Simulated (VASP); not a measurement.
A cell of Li$_{2}$S (antifluorite) near equilibrium:

```
Li2S
1.0
    0.00000     2.85219     2.85219
    2.85219     0.00000     2.85219
    2.85219     2.85219     0.00000
Li S
2 1
Direct
  0.25000   0.25000   0.25000
  0.75000   0.75000   0.75000
  0.00000   0.00000   0.00000
```

These are PBE GGA, VASP's PBE PAW potentials (set 64) (plane waves; VASP) values and carry that method's errors.

| run | ΔE (meV/atom) | σxx | σyy | σzz | largest shear component, with its sign (GPa) | largest force (eV/Å) | gap (eV) |
|---|---|---|---|---|---|---|---|
| as it is | 0.0 | -0.09 | -0.09 | -0.09 | 0.00 | 0.000 | 3.39 |
| after one change | 0.2 | -0.09 | -0.09 | -0.09 | -0.35 | 0.009 | 3.38 |
Stress is in GPa, positive when the cell is compressed; gaps are those on the k-mesh, and 0.00 means metallic.

Q: Name the change that produced these shifts.
A. atom 3 (S) moved by 0.150 Å along y
B. shear strain γ_xy = +1.0 % with the ions relaxed
C. biaxial strain of +2.0 % in the yz plane
D. uniaxial strain of +2.0 % along x

A: B, shear strain γ_xy = +1.0 % with the ions relaxed

The compound is Li2S in the antifluorite structure.
